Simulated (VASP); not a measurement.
# ZrCo2P17 in VASP: notebook

The runs below take ZrCo2P17 through single point, with PBE.

All numbers are computed with VASP 6.6.1; they aren't measurements. Logs are shortened: lines on timing, memory, paths and dates and some standing lists are left out, and cuts for length are marked.

### Step 1. The cell of the first run

The cell holds a disordered packing, 20 atoms: a = 6.232 Å, b = 6.585 Å, c = 6.512 Å, α = 91.32°, β = 92.46°, γ = 90.74°.

### Step 2. Single point, PBE

File INCAR:

```
SYSTEM = ZrCo2P17
PREC = Accurate
ENCUT = 520
EDIFF = 1E-6
ISMEAR = -1
SIGMA = 0.1267
LREAL = Auto
LASPH = .True.
NELM = 60
ALGO = Normal
ISIF = 2
LWAVE = .False.
LCHARG = .False.
GGA = PE
ISYM = 0
NBANDS = 74
```

File KPOINTS:

```
Automatic mesh
0
Gamma
  1 1 1
  0.25 0.25 0.25
```

File POSCAR:

```
ZrCo2P17
1.0
    6.2302900000     -0.0420620000     -0.1372180000
   -0.0420620000      6.5845580000     -0.0758190000
   -0.1372180000     -0.0758190000      6.5099230000
P Co Zr
17 2 1
Direct
    0.1327182396      0.7802806529      0.0743193783
    0.4698280271      0.0067222611      0.0421162489
    0.6287756194      0.6413244340      0.7768154723
    0.3046192635      0.8966657236      0.6428806523
    0.6199855306      0.9413540740      0.4219083235
    0.8631401987      0.1080285846      0.2738769707
    0.7938510611      0.4188197780      0.4464205109
    0.2460875114      0.5160155662      0.4792003562
    0.7091432128      0.8039265138      0.0697948528
    0.4595676761      0.3678946512      0.9278193247
    0.2218045641      0.2738873913      0.2271313266
    0.5174554879      0.5734619387      0.2735486300
    0.5253485932      0.2632544514      0.5744733037
    0.7853474751      0.1071963757      0.7289395484
    0.9591233053      0.7783955876      0.7351620222
    0.0730138967      0.7800176967      0.3897130554
    0.1654514904      0.1466998716      0.9128924505
    0.2292530817      0.5604729124      0.7738239216
    0.0663963031      0.2535254900      0.5962296047
    0.8818800587      0.3866014024      0.9948788257
```

Potentials or basis: VASP PAW PBE potentials, release 64 (P, Co, Zr_sv).

Launch:

```console
cat potpaw_PBE.64/P/POTCAR potpaw_PBE.64/Co/POTCAR potpaw_PBE.64/Zr_sv/POTCAR > POTCAR
mpirun -np 1 vasp_std > vasp.out
```

OUTCAR:

```text
SYSTEM = ZrCo2P17
   PREC = Accurate
   ENCUT = 520
   EDIFF = 1E-6
   ISMEAR = -1
   LREAL = Auto
   LASPH = .True.
   NELM = 60
   ISIF = 2
   GGA = PE
   ISYM = 0

 ion  position               nearest neighbor table
   1  0.133  0.780  0.074-  16 2.10  15 2.42  18 2.51   2 2.58   9 2.65  17 2.66  20 3.03
   2  0.470  0.007  0.042-   9 2.02  17 2.26  10 2.51   1 2.58   5 2.65  11 2.66   4 2.83   6 2.89

   3  0.629  0.641  0.777-   9 2.20  15 2.27  10 2.33  18 2.54  20 2.70   4 2.77   7 2.81  13 2.84

   4  0.305  0.897  0.643-  16 2.26  15 2.39  18 2.44   5 2.50  17 2.57   8 2.72   3 2.77  19 2.81
                            13 2.82   2 2.83
   5  0.620  0.941  0.422-   6 2.14  13 2.41  14 2.44   4 2.50   9 2.53  12 2.65   2 2.65
   6  0.863  0.108  0.274-   5 2.14   7 2.37  11 2.51   9 2.53  19 2.56  20 2.62  16 2.65   2 2.89
[... 13 lines left out ...]
  13  0.525  0.263  0.574-  14 2.15   7 2.16   5 2.41  10 2.44   8 2.49   4 2.82   3 2.84  12 2.86
                            19 2.87  11 2.89  18 3.02
  14  0.785  0.107  0.729-  13 2.15  19 2.21  15 2.43   5 2.44  20 2.55  17 2.62   7 2.79
  15  0.959  0.778  0.735-  18 2.24   3 2.27   4 2.39  16 2.39   1 2.42  14 2.43   9 2.74  17 2.92
                            20 3.16
  16  0.073  0.780  0.390-   1 2.10   8 2.14   4 2.26  15 2.39   6 2.65
  17  0.165  0.147  0.913-  11 2.21  19 2.26   2 2.26  10 2.32  20 2.45   4 2.57  14 2.62   1 2.66
                            18 2.92  15 2.92
  18  0.229  0.560  0.774-   8 1.94  10 2.16  15 2.24   4 2.44  19 2.49   1 2.51   3 2.54  20 2.89
                            17 2.92  13 3.02
  19  0.066  0.254  0.596-  14 2.21   8 2.22   7 2.23  17 2.26  18 2.49   6 2.56  11 2.64   4 2.81
                            13 2.87  20 3.00
  20  0.882  0.387  0.995-  17 2.45  14 2.55   6 2.62  10 2.65  11 2.67   3 2.70  18 2.89  19 3.00
                             9 3.00   7 3.02   1 3.03  15 3.16  12 3.21

IMPORTANT INFORMATION: All symmetrisations will be switched off!
NOSYMM: (Re-)initialisation of all symmetry stuff for point group C_1.

----------------------------------------------------------------------------------------

                                     Primitive cell

  volume of cell :     266.8890

  direct lattice vectors                    reciprocal lattice vectors
     6.230290000 -0.042062000 -0.137218000     0.160588186  0.001064953  0.003397326
    -0.042062000  6.584558000 -0.075819000     0.001064953  0.151897914  0.001791554
    -0.137218000 -0.075819000  6.509923000     0.003397326  0.001791554  0.153704123

  length of vectors
     6.231942833  6.585128836  6.511810406     0.160627648  0.151912212  0.153752103

  position of ions in fractional coordinates (direct lattice)
     0.132718240  0.780280653  0.074319378
     0.469828027  0.006722261  0.042116249
     0.628775619  0.641324434  0.776815472
     0.304619264  0.896665724  0.642880652
     0.619985531  0.941354074  0.421908323
     0.863140199  0.108028585  0.273876971
[... 12 lines left out ...]
     0.066396303  0.253525490  0.596229605
     0.881880059  0.386601402  0.994878826
[... 85 lines left out ...]
   EFERMI =   0.00;   METHOD = LEGACY
   ISMEAR =    -1;   SIGMA  =   0.13  broadening in eV -4-tet -1-fermi 0-gaus
   EFERMI_NEDOS =   21; number of points for ismear=-14 and -15
   IALGO  =     38    algorithm
   IMIX   =      4    mixing-type and parameters
     AMIX     =   0.40;   BMIX     =  1.00
     AMIX_MAG =   1.60;   BMIX_MAG =  1.00
  volume/ion in A,a.u.               =      13.34        90.05
  Fermi-wavevector in a.u.,A,eV,Ry     =   1.236509  2.336663 20.802684  1.528954
  Thomas-Fermi vector in A             =   2.371114
   LORBIT       =      0    0 simple, 1 ext, 2 COOP (PROOUT), +10 PAW based schemes
   GGA     = PE    functional components
   LHFCALC =     F    Hartree Fock is set to
   AEXX    =    0.0000 exact exchange contribution
   IVDW    =     0    specifies the selected vdW correction
   LEPSILON=     F    determine dielectric tensor
   LRPA    =     F    only Hartree local field effects (RPA)
 non-spin polarized calculation
  energy-cutoff  :      520.00
  volume of cell :      266.89
 maximum number of plane-waves:      7180
 NGX is ok and might be reduce to    48
   NGX = 23   NGY = 25   NGZ = 25

 number of electron     115.0000000 magnetization

 Free energy of the ion-electron system (eV)
  ---------------------------------------------------
  ext. energy  EPLUGINS =         0.00000000
  ---------------------------------------------------
  free energy    TOTEN  =      -106.45371052 eV

  energy without entropy =     -106.07046157  energy(sigma->0) =     -106.26208604

 E-fermi :  10.9554     XC(G=0): -11.8264

 val. band max:       10.5934989112   @ k =   0.2500   0.2500   0.2500
 cond. band min:      10.9882164533   @ k =   0.2500   0.2500   0.2500
 fundamental gap:      0.3947175421
 Fermi energy:        10.9554241387

 k-point     1 :       0.2500    0.2500    0.2500
  band No.  band energies     occupation
      1     -37.8785      2.00000
      2     -16.1203      2.00000
      3     -16.0988      2.00000
      4     -16.0362      2.00000
      5      -5.7348      2.00000
      6      -4.6724      2.00000
[... 61 lines left out ...]
     68      13.0268      0.00000
     69      13.2785      0.00000
 [bands above 69 left out]

------------------------ aborting loop because EDIFF is reached ----------------------------------------

  FORCE on cell =-STRESS in cart. coord.  units (eV):
  Direction    XX          YY          ZZ          XY          YZ          ZX
  --------------------------------------------------------------------------------------
  -------------------------------------------------------------------------------------
  Total       45.3883588     25.9701554     34.8447770     -7.4160003     -7.2086983      1.9707388
  in kB      272.4735943    155.9030061    209.1787821    -44.5194387    -43.2749717     11.8306609
  external PRESSURE =     212.5184608 kB  Pullay stress =       0.0000000 kB

 VOLUME and BASIS-vectors are now :
 -----------------------------------------------------------------------------
  energy-cutoff  :      520.00
  volume of cell :      266.89
      direct lattice vectors                 reciprocal lattice vectors
     6.230290000 -0.042062000 -0.137218000     0.160588186  0.001064953  0.003397326
    -0.042062000  6.584558000 -0.075819000     0.001064953  0.151897914  0.001791554
    -0.137218000 -0.075819000  6.509923000     0.003397326  0.001791554  0.153704123

 POSITION                                       TOTAL-FORCE (eV/Angst)
 -----------------------------------------------------------------------------------
      0.78385      5.12659      0.40644         1.066680     -0.664389     -1.335289
      2.92110      0.02131      0.20920        -1.730244      0.822045      0.829864
      3.78389      4.13749      4.92210         0.487212      0.768722     -0.264888
      1.77194      5.84259      4.07532         0.470539      0.524978     -0.008909
      3.76520      6.14033      2.59014        -2.093829     -0.111995      0.643735
      5.33549      0.65425      1.65629         2.240396      1.479371     -0.097112
[... 12 lines left out ...]
      0.32119      1.62135      3.85308         0.205747     -0.919892     -0.396466
      5.34159      2.43308      6.32626        -0.123360      1.230115      1.025397
 -----------------------------------------------------------------------------------
    total drift:                               -0.006516      0.008622     -0.008773

  FREE ENERGIE OF THE ION-ELECTRON SYSTEM (eV)
  ---------------------------------------------------
  free  energy   TOTEN  =      -106.4537105201 eV

  energy  without entropy=     -106.0704615660  energy(sigma->0) =     -106.26208604
```

Wall time 47 s (1 thread of Intel Xeon 6975P-C (Granite Rapids), shared host); peak memory 0.33 GiB.

Results:

```
Free energy            : -106.4537 eV
Pressure               : 21.3 GPa
Largest force          : 4.568 eV/Å
Band gap on the k mesh : zero (an odd number of electrons rules out a gap without spin polarisation)
```

Forces in eV/Å, atoms in the order of the input:
```
P    1.067 -0.664 -1.335
P   -1.730  0.822  0.830
P    0.487  0.769 -0.265
P    0.471  0.525 -0.009
P   -2.094 -0.112  0.644
P    2.240  1.479 -0.097
P   -0.233  0.488 -0.666
P    0.220 -0.309 -3.090
P    1.635 -3.434  0.536
P    1.184 -0.015  0.278
P   -0.395 -0.559  1.951
P    0.598  1.117 -1.442
P   -1.360 -1.441 -0.228
P    0.679 -1.436  0.294
P   -0.629  0.000 -0.407
P   -0.915  0.234  0.647
P   -0.535 -0.065 -2.147
Co  -0.772  2.291  3.875
Co   0.206 -0.920 -0.396
Zr  -0.123  1.230  1.025
```

Stress tensor (GPa, compression positive):
```
27.25 -4.45  1.18
-4.45 15.59 -4.33
 1.18 -4.33 20.92
```

Caveat: the k points lie up to 1.01 Å⁻¹ apart, too coarse for converged energies and pressures of a metal; the atoms stand as in a frame of molecular dynamics; the run has no spin polarisation. Spin polarisation is off, so any magnetic state and its effect on volume and gap are missing.

### Step 3. Single point, PBE

File INCAR:

```
SYSTEM = ZrCo2P17
PREC = Accurate ; ENCUT = 520
EDIFF = 1E-6 ; ISMEAR = -1
SIGMA = 0.1267 ; LREAL = Auto
LASPH = .True. ; NELM = 100
ALGO = Normal ; ISIF = 2
LWAVE = .False. ; LCHARG = .False.
GGA = PE ; ISYM = 0
NBANDS = 74
```

KPOINTS is that of step 2.

File POSCAR:

```
ZrCo2P17
1.0
    6.2302900000     -0.0420620000     -0.1372180000
   -0.0420620000      6.5845580000     -0.0758190000
   -0.1372180000     -0.0758190000      6.5099230000
P Co Zr
17 2 1
Direct
    0.2247308291      0.7109886017      0.1604354705
    0.4038239946      0.0092735702      0.1533219416
    0.6425052017      0.6871110076      0.7285011433
    0.1596047453      0.9681333037      0.6450044867
    0.5809341144      0.9093168541      0.4817831351
    0.8737763486      0.1479323473      0.2744079962
    0.7246007162      0.4401657440      0.4233070326
    0.3313196487      0.6415123491      0.4730516543
    0.7090409837      0.8080001928      0.0473687557
    0.5202826415      0.3380194632      0.8908668261
    0.2296529585      0.2890742169      0.3081191341
    0.5362282982      0.5544631171      0.1539154939
    0.4551143868      0.2324666810      0.5708769946
    0.7569061123      0.1226661719      0.7905741081
    0.9914572816      0.6694499054      0.7097172743
   -0.0200749218      0.7874744850      0.3686518085
    0.0784595218      0.1069275192      0.9404013221
    0.2816782067      0.5903239817      0.8356025247
    0.0206337038      0.3056853106      0.6134051156
    0.9211049103      0.4552971063      1.0349079928
```

Potentials or basis: VASP PAW PBE potentials, release 64 (P, Co, Zr_sv).

Launch:

```console
cat potpaw_PBE.64/P/POTCAR potpaw_PBE.64/Co/POTCAR potpaw_PBE.64/Zr_sv/POTCAR > POTCAR
mpirun -np 1 vasp_std > vasp.out
```

It took 40 s on 1 thread of Intel Xeon 6975P-C (Granite Rapids), shared host; peak memory 0.32 GiB.

The run converged. Its results:

- Free energy: -107.5149 eV
- Pressure: 18.9 GPa
- Largest force: 2.237 eV/Å
- Band gap on the k mesh: zero (an odd number of electrons rules out a gap without spin polarisation)

Forces on the atoms (eV/Å):
```
P   -0.363  1.002 -1.966
P    0.201 -0.074 -0.619
P   -0.538 -1.159  0.947
P    0.686  0.574  0.629
P   -0.217  0.771 -1.309
P    0.181  0.919  1.233
P    1.242 -0.769  0.262
P   -0.453 -0.117  1.731
P    0.075  1.047 -0.078
P   -0.834  0.165  0.634
P   -1.010  0.424 -0.502
P    0.408 -1.176  1.269
P    0.032 -0.801 -0.579
P    1.282  0.458 -0.262
P   -1.048 -0.910 -1.630
P   -1.254  0.066  0.597
P    1.160  0.323  0.143
Co   1.178  0.507 -0.217
Co  -0.005 -0.549  0.435
Zr  -0.724 -0.701 -0.719
```

Stress tensor (GPa, compression positive):
```
22.81 -3.64  4.49
-3.64 14.95 -0.19
 4.49 -0.19 18.88
```

Levels at points of the mesh, in eV from the Fermi level:
| k point | band 54 | band 55 | band 56 | band 57 | band 58 | band 59 | band 60 | band 61 |
| --- | --- | --- | --- | --- | --- | --- | --- | --- |
| (0.25, 0.25, 0.25) | -0.82 | -0.69 | -0.63 | -0.31 | 0.09 | 0.15 | 0.48 | 0.70 |

Caveat: the k points lie up to 1.01 Å⁻¹ apart, too coarse for converged energies and pressures of a metal; the atoms stand as in a frame of molecular dynamics; the run has no spin polarisation. Spin polarisation is off, so any magnetic state and its effect on volume and gap are missing.

### Step 4. Single point, PBE

File INCAR:

```
SYSTEM = ZrCo2P17
PREC     = Accurate       ! precision mode
ENCUT    = 520            ! plane-wave cutoff, eV
EDIFF    = 1E-6           ! SCF threshold, eV
ISMEAR   = -1             ! smearing method
SIGMA    = 0.1267         ! smearing width, eV
LREAL    = Auto         
LASPH    = .True.         ! aspherical terms in the spheres
NELM     = 80             ! most SCF steps
ALGO     = Normal         ! electronic algorithm
ISIF     = 2              ! what is computed and relaxed
LWAVE    = .False.        ! write WAVECAR
LCHARG   = .False.        ! write CHGCAR
GGA      = PE             ! functional
NBANDS   = 74             ! bands
ISYM     = 0
```

KPOINTS is that of step 3.

File POSCAR:

```
ZrCo2P17
1.0
    6.2302900000     -0.0420620000     -0.1372180000
   -0.0420620000      6.5845580000     -0.0758190000
   -0.1372180000     -0.0758190000      6.5099230000
P Co Zr
17 2 1
Direct
    0.1076231873      0.8813276619      0.1110442044
    0.4074513296      0.0693282344      0.1089642771
    0.5392391723      0.6102311411      0.7229436409
    0.1667638396      0.9274887280      0.6485960384
    0.6866542233      0.8872092351      0.5079810677
    0.8778403631      0.1266723984      0.2292041970
    0.7041908630      0.3632677166      0.4505423884
    0.3294563662      0.8252509533      0.3846288267
    0.6541938197      0.8610375683      0.0135204633
    0.5042443217      0.2455224335      0.8425220487
    0.1547498797      0.3507068678      0.2203223775
    0.4371272027      0.5766630395      0.2051963956
    0.3819557598      0.2133793382      0.5266728060
    0.8483884801      0.0731327863      0.8228960658
    0.8865385721      0.5481849012      0.7112160744
   -0.0451596863      0.7155676312      0.4209641036
    0.1441947317      0.3382759196      0.8748373605
    0.1411190573      0.6851488336      0.8661613009
   -0.0399593646      0.2135093794      0.5713167304
    0.7813351515      0.4900211222      1.0773682205
```

Launch:

```console
cat potpaw_PBE.64/P/POTCAR potpaw_PBE.64/Co/POTCAR potpaw_PBE.64/Zr_sv/POTCAR > POTCAR
mpirun -np 1 vasp_std > vasp.out
```

It took 41 s on 1 thread of Intel Xeon 6975P-C (Granite Rapids), shared host; peak memory 0.33 GiB.

Results (log left out):

```
Free energy            : -108.0164 eV
Pressure               : 20.9 GPa
Largest force          : 3.445 eV/Å
Band gap on the k mesh : zero (an odd number of electrons rules out a gap without spin polarisation)
```

Forces on the atoms (eV/Å):
```
P   -0.192  0.802 -0.270
P   -0.078 -0.346 -0.458
P   -0.962  0.897  0.512
P   -0.345  0.233  0.280
P   -1.261  1.329  0.897
P   -0.187 -0.806  0.173
P   -3.004  1.266 -1.115
P    1.588 -0.880 -0.516
P   -0.480 -0.977  0.433
P    0.419  0.478  0.836
P    0.233  0.177  0.337
P   -2.024  0.286 -0.792
P    0.665  0.075 -0.265
P   -1.670 -0.390  1.417
P    0.963 -0.459 -1.606
P    0.088 -1.427 -0.198
P    0.046  1.077 -0.139
Co   1.963 -1.051  0.147
Co   2.858 -0.174  0.233
Zr   1.379 -0.110  0.093
```

Stress tensor (GPa, compression positive):
```
17.78  1.33  1.84
 1.33 19.10 -1.85
 1.84 -1.85 25.90
```

Levels at points of the mesh, in eV from the Fermi level:
| k point | band 56 | band 57 | band 58 | band 59 | band 60 | band 61 |
| --- | --- | --- | --- | --- | --- | --- |
| (0.25, 0.25, 0.25) | -0.36 | -0.30 | -0.02 | 0.28 | 0.58 | 0.73 |

Caveat: the k points lie up to 1.01 Å⁻¹ apart, too coarse for converged energies and pressures of a metal; the atoms stand as in a frame of molecular dynamics; the run has no spin polarisation. Spin polarisation is off, so any magnetic state and its effect on volume and gap are missing.

(Continued in part 2 of 2.)
